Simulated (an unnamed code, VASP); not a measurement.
# PtS2: VASP beside the unnamed code, part 2 of 2

Aim: how closely do two programs agree when they are given the same cell, functional and k mesh? The cell is generated by rule, not measured, and may not be a known phase. The cell is taken from a series of runs on this material, whose earlier steps may have relaxed or scaled it; both programs get it as it stands.

VASP 6.6.1 and the unnamed code.

So far: The starting structure; VASP: zone-centre phonons, PBE.

### Step 2. VASP: zone-centre phonons, PBE (continued)

Level of this step: PBE; plane waves and PAW (Pt, S); invented cell (VASP).

Numbers of over 12 decimals in the logs are rounded to 6 here.

From OUTCAR (step 2):

```text
ion  position               nearest neighbor table
   1  0.000  0.000  0.000-   5 2.41   6 2.41   5 2.41   6 2.41   3 2.44   4 2.44
   2  0.500  0.500  0.500-   3 2.41   4 2.41   3 2.41   4 2.41   5 2.44   6 2.44
   3  0.244  0.373  0.000-   2 2.41   2 2.41   1 2.44
   4  0.756  0.627  0.000-   2 2.41   2 2.41   1 2.44
   5  0.256  0.873  0.500-   1 2.41   1 2.41   2 2.44
   6  0.744  0.127  0.500-   1 2.41   1 2.41   2 2.44

  LATTYP: Found a simple orthorhombic cell.
 ALAT       =     3.7086894444
 B/A-ratio  =     1.4380554665
 C/A-ratio  =     1.4949693794

 Subroutine GETGRP returns: Found  8 space group operations
 (whereof  4 operations were pure point group operations)

The static configuration has the point symmetry C_2h.
 The point group associated with its full space group is D_2h.

 Found     80 irreducible k-points:

   k-points           NKPTS =     80   k-points in BZ     NKDIM =     80   number of bands    NBANDS=     28

   dimension x,y,z NGX =    40 NGY =   40 NGZ =   28
   dimension x,y,z NGXF=    80 NGYF=   80 NGZF=   56

   ENCUT  =  500.0 eV  36.75 Ry    6.06 a.u.   9.72 10.11  6.76*2*pi/ulx,y,z

   NELECT =      44.0000    total number of electrons

 k-points in reciprocal lattice and weights: Automatic mesh
   0.00000000  0.00000000  0.00000000       0.003
   0.16666667  0.00000000  0.00000000       0.007
   0.33333333  0.00000000  0.00000000       0.007
   0.50000000  0.00000000  0.00000000       0.003
   0.00000000  0.16666667  0.00000000       0.007
   0.16666667  0.16666667  0.00000000       0.014
   0.33333333  0.16666667  0.00000000       0.014
   0.50000000  0.16666667  0.00000000       0.007
   0.00000000  0.33333333  0.00000000       0.007
[...]
-----------------------------------------------------------------------------------
    total drift:                               -0.000000      0.000000     -0.000000

 Eigenvectors and eigenvalues of the dynamical matrix
 ----------------------------------------------------

   1 f  =   10.806871 THz    67.901576 2PiTHz  360.478431 cm-1    44.693609 meV
             X         Y         Z           dx          dy          dz
      0.000000  0.000000  0.000000     0.000000   -0.000000   -0.000000
      2.666651  2.772189  1.854345     0.000000   -0.000000    0.000000
      1.300447  2.068340  0.000000     0.389247    0.313826   -0.000000
      4.032854  3.476037  0.000000    -0.389247   -0.313826    0.000000
      1.366204  4.840528  1.854345     0.389247   -0.313826   -0.000000
      3.967098  0.703849  1.854345    -0.389247    0.313826    0.000000

   2 f  =   10.128738 THz    63.640736 2PiTHz  337.858324 cm-1    41.889075 meV
             X         Y         Z           dx          dy          dz
      0.000000  0.000000  0.000000     0.000000   -0.000000   -0.206647
      2.666651  2.772189  1.854345     0.000000   -0.000000    0.206647
      1.300447  2.068340  0.000000    -0.000000   -0.000000   -0.478172
      4.032854  3.476037  0.000000    -0.000000   -0.000000   -0.478172
      1.366204  4.840528  1.854345    -0.000000    0.000000    0.478172
      3.967098  0.703849  1.854345    -0.000000    0.000000    0.478172

   3 f  =    9.754555 THz    61.289679 2PiTHz  325.376942 cm-1    40.341581 meV
             X         Y         Z           dx          dy          dz
      0.000000  0.000000  0.000000    -0.170627    0.007888   -0.000000
      2.666651  2.772189  1.854345    -0.170627   -0.007888   -0.000000
      1.300447  2.068340  0.000000     0.210347    0.437226    0.000000
      4.032854  3.476037  0.000000     0.210347    0.437226    0.000000
      1.366204  4.840528  1.854345     0.210347   -0.437226    0.000000
      3.967098  0.703849  1.854345     0.210347   -0.437226    0.000000

   4 f  =    9.508402 THz    59.743055 2PiTHz  317.166167 cm-1    39.323575 meV
             X         Y         Z           dx          dy          dz
      0.000000  0.000000  0.000000    -0.000000   -0.000000    0.351762
      2.666651  2.772189  1.854345    -0.000000   -0.000000    0.351762
      1.300447  2.068340  0.000000     0.000000    0.000000   -0.433742
      4.032854  3.476037  0.000000     0.000000    0.000000   -0.433742
      1.366204  4.840528  1.854345     0.000000   -0.000000   -0.433742
      3.967098  0.703849  1.854345     0.000000   -0.000000   -0.433742

   5 f  =    8.898385 THz    55.910201 2PiTHz  296.818168 cm-1    36.800746 meV
             X         Y         Z           dx          dy          dz
      0.000000  0.000000  0.000000    -0.000000    0.000000    0.000000
      2.666651  2.772189  1.854345     0.000000    0.000000    0.000000
      1.300447  2.068340  0.000000     0.416279    0.276968   -0.000000
      4.032854  3.476037  0.000000    -0.416279   -0.276968   -0.000000
      1.366204  4.840528  1.854345    -0.416279    0.276968    0.000000
      3.967098  0.703849  1.854345     0.416279   -0.276968   -0.000000

   6 f  =    8.593830 THz    53.996624 2PiTHz  286.659301 cm-1    35.541208 meV
             X         Y         Z           dx          dy          dz
      0.000000  0.000000  0.000000    -0.160072    0.241239    0.000000
      2.666651  2.772189  1.854345     0.160072    0.241239    0.000000
      1.300447  2.068340  0.000000    -0.346263   -0.296972    0.000000
      4.032854  3.476037  0.000000    -0.346263   -0.296972   -0.000000
      1.366204  4.840528  1.854345     0.346263   -0.296972   -0.000000
      3.967098  0.703849  1.854345     0.346263   -0.296972   -0.000000

   7 f  =    8.259907 THz    51.898527 2PiTHz  275.520845 cm-1    34.160216 meV
             X         Y         Z           dx          dy          dz
      0.000000  0.000000  0.000000     0.000000   -0.000000    0.000000
      2.666651  2.772189  1.854345    -0.000000   -0.000000    0.000000
      1.300447  2.068340  0.000000     0.000000    0.000000    0.500000
      4.032854  3.476037  0.000000     0.000000    0.000000   -0.500000
      1.366204  4.840528  1.854345    -0.000000    0.000000   -0.500000
      3.967098  0.703849  1.854345    -0.000000    0.000000    0.500000

   8 f  =    7.920086 THz    49.763368 2PiTHz  264.185635 cm-1    32.754829 meV
             X         Y         Z           dx          dy          dz
      0.000000  0.000000  0.000000    -0.000000    0.000000    0.000000
      2.666651  2.772189  1.854345     0.000000    0.000000   -0.000000
      1.300447  2.068340  0.000000    -0.000000   -0.000000   -0.500000
      4.032854  3.476037  0.000000    -0.000000   -0.000000    0.500000
      1.366204  4.840528  1.854345     0.000000   -0.000000   -0.500000
      3.967098  0.703849  1.854345    -0.000000   -0.000000    0.500000

   9 f  =    7.141734 THz    44.872836 2PiTHz  238.222592 cm-1    29.535824 meV
             X         Y         Z           dx          dy          dz
      0.000000  0.000000  0.000000    -0.000000    0.000000   -0.000000
      2.666651  2.772189  1.854345     0.000000   -0.000000    0.000000
      1.300447  2.068340  0.000000     0.313826   -0.389247    0.000000
      4.032854  3.476037  0.000000    -0.313826    0.389247    0.000000
      1.366204  4.840528  1.854345     0.313826    0.389247    0.000000
      3.967098  0.703849  1.854345    -0.313826   -0.389247   -0.000000

  10 f  =    6.301847 THz    39.595674 2PiTHz  210.206996 cm-1    26.062334 meV
             X         Y         Z           dx          dy          dz
      0.000000  0.000000  0.000000     0.291818   -0.219902    0.000000
      2.666651  2.772189  1.854345     0.291818    0.219902   -0.000000
      1.300447  2.068340  0.000000    -0.359749    0.231998    0.000000
      4.032854  3.476037  0.000000    -0.359749    0.231998   -0.000000
      1.366204  4.840528  1.854345    -0.359749   -0.231998    0.000000
      3.967098  0.703849  1.854345    -0.359749   -0.231998   -0.000000

  11 f  =    6.011286 THz    37.770021 2PiTHz  200.514904 cm-1    24.860668 meV
             X         Y         Z           dx          dy          dz
      0.000000  0.000000  0.000000     0.271049    0.252011    0.000000
      2.666651  2.772189  1.854345    -0.271049    0.252011   -0.000000
      1.300447  2.068340  0.000000     0.291563   -0.310648    0.000000
      4.032854  3.476037  0.000000     0.291563   -0.310648   -0.000000
      1.366204  4.840528  1.854345    -0.291563   -0.310648    0.000000
      3.967098  0.703849  1.854345    -0.291563   -0.310648   -0.000000

  12 f  =    5.391910 THz    33.878368 2PiTHz  179.854749 cm-1    22.299137 meV
             X         Y         Z           dx          dy          dz
      0.000000  0.000000  0.000000     0.000000    0.000000   -0.000000
      2.666651  2.772189  1.854345    -0.000000    0.000000    0.000000
      1.300447  2.068340  0.000000    -0.276968    0.416279    0.000000
      4.032854  3.476037  0.000000     0.276968   -0.416279    0.000000
      1.366204  4.840528  1.854345     0.276968    0.416279    0.000000
      3.967098  0.703849  1.854345    -0.276968   -0.416279   -0.000000

  13 f  =    3.259098 THz    20.477516 2PiTHz  108.711804 cm-1    13.478540 meV
             X         Y         Z           dx          dy          dz
      0.000000  0.000000  0.000000    -0.633172    0.048267   -0.000000
      2.666651  2.772189  1.854345     0.633172    0.048267    0.000000
      1.300447  2.068340  0.000000     0.212350   -0.057348    0.000000
      4.032854  3.476037  0.000000     0.212350   -0.057348    0.000000
      1.366204  4.840528  1.854345    -0.212350   -0.057348   -0.000000
      3.967098  0.703849  1.854345    -0.212350   -0.057348   -0.000000
    [... 43 further lines ...]
      1.366204  4.840528  1.854345    -0.000317   -0.249031    0.000000
      3.967098  0.703849  1.854345    -0.000317   -0.249031    0.000000

 ELASTIC MODULI CONTR FROM IONIC RELAXATION (kBar)
 Direction    XX          YY          ZZ          XY          YZ          ZX
 --------------------------------------------------------------------------------
 XX        -131.4660     91.2086   -209.2460     -0.0000      0.0000     -0.0000
 YY          91.2086   -183.7474     48.5259      0.0000     -0.0000     -0.0000
 ZZ        -209.2460     48.5259   -410.5761     -0.0000      0.0000     -0.0000
 XY          -0.0000      0.0000     -0.0000    -57.5455     -0.0000      0.0000
 YZ           0.0000     -0.0000      0.0000     -0.0000    -45.2210     -0.0000
 ZX          -0.0000     -0.0000     -0.0000      0.0000     -0.0000   -569.8156
 --------------------------------------------------------------------------------
```

Energies printed during the response cycles are not total energies of the cell.

### Step 3. The unnamed code: zone-centre phonons, PBE

The unnamed code runs on its default PAW (the set named soft_2) files.

The same cell, functional, mesh and smearing now go to the unnamed code, which takes its cutoff from its data sets.

File input.yaml:

```yaml
crystal:
  lattice:
    - [5.3333011289, 0.0, 0.0]
    - [0.0, 5.5443771572, 0.0]
    - [0.0, 0.0, 3.7086894444]
  atoms:
    - { symbol: Pt, position: [0.0, 0.0, 0.0] }
    - { symbol: Pt, position: [0.5, 0.5, 0.5] }
    - { symbol: S, position: [0.2438352919, 0.3730517677, 0.0] }
    - { symbol: S, position: [0.7561647081, 0.6269482323, 0.0] }
    - { symbol: S, position: [0.2561647081, 0.8730517677, 0.5] }
    - { symbol: S, position: [0.7438352919, 0.1269482323, 0.5] }
kpoints:
  mp_grid: { grid: [6, 6, 8] }
hamiltonian:
  xc: pbe
scf:
  occupations: { method: methfessel_paxton, width: 0.15 }
output:
  eigenvalues: true
phonons:
  method: dfpt
```

On the command line:

```sh
> dft run input.yaml --threads 8 --pin off --max-ram 14336MiB --backend cpu --events-out ev --progress --plain --runs-dir out
```

What it wrote:

```text
zone centre: on kpoints.mp_grid the ground state, and the responses unless they are solved on pairs of k-points, stand on 100 of the mesh's 288 k-points, reduced under 2 symmetry operations, with k and −k counted as one. Each operation leaves every solved displacement unchanged or reverses it
Engine: dft, aarch64-unknown-linux-gnu
Pseudopotentials: kind: paw
Pseudopotential: Pt, paw, valence charge 18, recommended cutoff 420 eV (normal), Pt.paw
Pseudopotential: S, paw, valence charge 6, recommended cutoff 420 eV (normal), S.paw
Functional definition: PBE
  parameter kappa = 0.804
  parameter beta = 0.066725
  exchange = pbe_x(kappa = kappa, mu = beta*pi^2/3)
  correlation = pbe_c(beta = beta)
Crystal: 6 atoms, lattice volume = 109.665 Å³
Basis set: ecut = 420 eV, 2147 PW (Γ), exchange–correlation on 72×80×60 points (8 copies of the dense FFT grid, shifted against one another)
Bands: 36, of which v1, the nominal top of the filled ones, is band 30 counted from 1 (29 counted from 0)
Symmetry: 8 space group operations
k-points: 100 of 288 (irreducible under 2 space group operations, time reversal used)
Non-local potential: Pt, projectors of the file, l = 0: 3, l = 1: 2, l = 2: 2, l = 3: 1
Non-local potential: S, projectors of the file, l = 0: 2, l = 1: 2, l = 2: 2
PAW form: soft (Blöchl's): semilocal exchange-correlation on the pseudo side does not see the compensation charge
PAW one-centre angular grid: Pt, 590 points (default); XC on 64 Gauss nodes
PAW one-centre angular grid: S, 110 points (default); XC on 64 Gauss nodes
Initial density: superposition of atomic densities (neutral atoms: chi_scale 0, normalization atom), corrected by the library's trained network
Initial wavefunctions: pseudopotential atomic-orbital guess
Functional: x = pbe(κ = 0.804, μ = 0.219515), c = pbe(β = 0.066725)
SCF iter   1: F=—  HF=-28655.112847 eV  |F-HF|=—  |Δ(HF+E_count)|=         —  Δρ=7.73e-3  dr2=2.54e-2  ethr=1.77e-3  ⟨swp⟩=5.8  Hψ=14149  notcnv=0
preconditioner: auto → LDOS  [metal: Δε(μ)=0.017 eV  Ē_g=8.235 eV  σ=0.150 eV  W_gap=0.10  n_scr=30 (ndim 8)  ℏωp=23.5 eV  f_vac=0.014  D(μ)=2.41/eV (n_scr^D=10)  β→1.0]
SCF iter   2: F=—  HF=-28655.111064 eV  |F-HF|=—  |Δ(HF+E_count)|=   1.78e-3  S|Δr|=    0.00e0  Δρ=3.13e-3  dr2=9.95e-3  ethr=4.23e-5  ⟨swp⟩=2.6  Hψ=6818  notcnv=0
SCF iter   3: F=—  HF=-28655.107301 eV  |F-HF|=—  |Δ(HF+E_count)|=   3.76e-3  S|Δr|=    0.00e0  Δρ=4.50e-4  dr2=1.78e-4  ethr=1.66e-5  ⟨swp⟩=2.0  Hψ=5619  notcnv=0
SCF iter   4: F=—  HF=-28655.107270 eV  |F-HF|=—  |Δ(HF+E_count)|=   3.13e-5  S|Δr|=    0.00e0  Δρ=8.70e-5  dr2=6.68e-6  ethr=2.96e-7  ⟨swp⟩=2.0  Hψ=5709  notcnv=0
SCF iter   5: F=—  HF=-28655.107269 eV  |F-HF|=—  |Δ(HF+E_count)|=   9.23e-7  S|Δr|=    0.00e0  Δρ=1.90e-5  dr2=2.83e-7  ethr=1.11e-8  ⟨swp⟩=2.0  Hψ=5510  notcnv=0
SCF iter   6: F=—  HF=-28655.107272 eV  |F-HF|=—  |Δ(HF+E_count)|=   3.72e-6  S|Δr|=    0.00e0  Δρ=6.10e-6  dr2=3.37e-8  ethr=4.72e-10  ⟨swp⟩=2.0  Hψ=5734  notcnv=0
SCF iter   7: F=—  HF=-28655.107272 eV  |F-HF|=—  |Δ(HF+E_count)|=   3.80e-8  S|Δr|=    0.00e0  Δρ=1.36e-6  dr2=1.09e-9  ethr=5.62e-11  ⟨swp⟩=2.0  Hψ=5686  notcnv=0
SCF iter   8: F=—  HF=-28655.107272 eV  |F-HF|=—  |Δ(HF+E_count)|=   3.30e-9  S|Δr|=    0.00e0  Δρ=2.44e-7  dr2=4.55e-11  ethr=1.82e-12  ⟨swp⟩=2.0  Hψ=5741  notcnv=0
SCF iter   9: F=-28655.107272 eV  HF=-28655.107272 eV  |F-HF|=7.28e-12  |Δ(HF+E_count)|=  9.82e-11  S|Δr|=    0.00e0  Δρ=5.13e-8  dr2=2.61e-12  ethr=1.00e-12  ⟨swp⟩=8.3  Hψ=17536  notcnv=0
SCF 1 converged in 9 iterations: F = -28655.107272 eV  dr2 = 2.61e-12
  greatest PAW one-centre occupation: 1.000 electrons in one spin orbital (limit 2), on the Pt atom at site 1 (counted from 0), in its partial waves of l = 0
DFPT response loops at Γ: preconditioner auto → Kerker (q_TF=auto, 2.467 Å⁻¹) (partly filled bands, converged f_vac=0.015); β = 1.00, the filter's whole step (`scf.mixing.beta` (0.50) is not read by the response loops under this deck's `scf.mixing.preconditioner`; to damp them name `kerker` or `kerker_dos`, under which they read `scf.mixing.beta`, and type it under 1.00, their step now; both keys bind the ground state too); Broyden in place of MSR1
SCF converged after 9 iterations
Stability not checked: this state was not tested for a lower state beside it, because cold or Methfessel-Paxton smearing, or corrected tetrahedra, fill the levels in a way that the test cannot read (fill_not_monotonic; see scf.lower_state_search)
Free energy (F): -28655.107272 eV
Harris-Foulkes:  -28655.107272 eV  (|F-HF|=7.28e-12)
Internal energy: -28655.107921 eV  (E = F + TS)
E sigma→0 (E₀):  -28655.107435 eV
Entropy (-TS):   0.000649 eV (0.108 meV/atom)
Fermi energy:    11.097239 eV
--- Per-component energies (eV) ---
  E_band       = -626.955205
  E_kinetic    = 1695.658824
  E_local      = -5510.727223  (includes V_loc(G=0)·N_el)
  E_nonlocal   = 512.174374
  E_hartree    = 2111.889652
  E_xc         = -909.829845
  E_vxc        = -952.720010  (∫ρ·V_xc dr)
  E_paw        = -21307.690362  (= ΣΔE_a)
  E_vpaw       = -595.120760  (= ΣTr[D̂ρ^β])
  E_aug_tail   = 0.000399  (compensation charges beyond the density's cutoff)
  E_ewald      = -5246.583741
  E_smearing   = 0.000649  (= −TS)
  E_closure    = 0.000000  (closes the sum)
  Σ components = -28655.107272   (vs F -28655.107272, Δ=0.00e0)
--- Band table (eV; the first three rows and the last of 100) ---
  k-point 0: bands = [... 26 lower, 9.3225, 9.4764, 10.7484, 10.8457, 11.0249, 13.3422, 13.4135, 13.6739, ... 2 higher]
  k-point 1: bands = [... 26 lower, 9.1953, 9.6016, 10.8723, 10.9348, 11.0055, 12.7882, 12.9869, 13.3113, ... 2 higher]
  k-point 2: bands = [... 26 lower, 9.2917, 9.4079, 10.6844, 11.1228, 11.1505, 12.3280, 12.3432, 12.4346, ... 2 higher]
  k-point 99: bands = [... 26 lower, 9.7829, 9.7829, 10.3316, 10.3316, 12.1726, 12.1726, 12.1979, 12.1979, ... 2 higher]
--- Phonons (Γ-DFPT): 6 representative perturbations + reference, on 100 of 288 k-points (Σ response iterations 18) ---
  k mesh reduced under 2 symmetry operations, with k and −k counted as one. Each operation leaves every solved displacement unchanged or reverses it
  ASR residual: 5.480e-5 → 0.000e0 eV/Å²; symmetrization residual: 5.250e-6 eV/Å²
  ASR residual per site (eV/Å²): 5.48e-5 5.48e-5 4.75e-5 4.75e-5 4.75e-5 4.75e-5
  Γ frequencies (cm⁻¹): 0.00 0.00 0.00 78.51 105.20 108.85 178.69 199.50 209.48 236.17 264.87 276.23 287.70 298.50 317.96 326.19 338.55 362.30
  non-analytic LO–TO correction: not included (Born effective charges unavailable; polar crystals: no LO–TO splitting at Γ)
```

The job ended after 32 s (8 threads of Arm Neoverse V2, shared host).

In the SCF lines HF is the Harris–Foulkes energy and dr2 the Hartree energy of the density residual, in eV; the loop may stop once dr2 is under the threshold and the program's other checks hold. Hψ counts applications of the Hamiltonian.

### Step 4. Comparison

Known differences besides the PAW data sets themselves: the data sets hold 60 valence electrons in the unnamed code (default PAW (the set named soft_2) files) and 44 in VASP; the cutoff is 420 eV in the unnamed code and 500 eV in VASP. Total energies have different zeros and are not compared.

The two programs side by side:

| quantity | unnamed code | VASP | difference |
| --- | --- | --- | --- |
| mode 4 (cm⁻¹) | 78.5 | 78.7 | -0.27 % |
| mode 5 (cm⁻¹) | 105.2 | 105.1 | +0.13 % |
| mode 6 (cm⁻¹) | 108.8 | 108.7 | +0.13 % |
| mode 7 (cm⁻¹) | 178.7 | 179.9 | -0.65 % |
| mode 8 (cm⁻¹) | 199.5 | 200.5 | -0.51 % |
| mode 9 (cm⁻¹) | 209.5 | 210.2 | -0.35 % |
| mode 10 (cm⁻¹) | 236.2 | 238.2 | -0.86 % |
| mode 11 (cm⁻¹) | 264.9 | 264.2 | +0.26 % |
| mode 12 (cm⁻¹) | 276.2 | 275.5 | +0.26 % |
| mode 13 (cm⁻¹) | 287.7 | 286.7 | +0.36 % |
| mode 14 (cm⁻¹) | 298.5 | 296.8 | +0.57 % |
| mode 15 (cm⁻¹) | 318.0 | 317.2 | +0.25 % |
| mode 16 (cm⁻¹) | 326.2 | 325.4 | +0.25 % |
| mode 17 (cm⁻¹) | 338.6 | 337.9 | +0.20 % |
| mode 18 (cm⁻¹) | 362.3 | 360.5 | +0.51 % |

### Step 5. Summary of results

```json
{
 "difference in mode 10 (zone-centre phonons, PBE)": "-0.86 %"
}
```

The difference in mode 10 is -0.86 % (zone-centre phonons, PBE), within the 3 % picked in this series as the mark of a large difference. Differences of this kind measure data sets and numerical settings, not the functional's error against experiment.

[Lines on the potential files, build, host, timing and source positions are cut from VASP's logs without a mark.]

[Logs are printed without paths, hosts, clocks, repeated set-up lines and the standing remarks that a program may print on its own settings, such as how far it seeks lower states.]

[Hosts, paths, dates, database ids (printed as entryN), source tags and the programs' standing remarks are cut or masked in the printed files.]
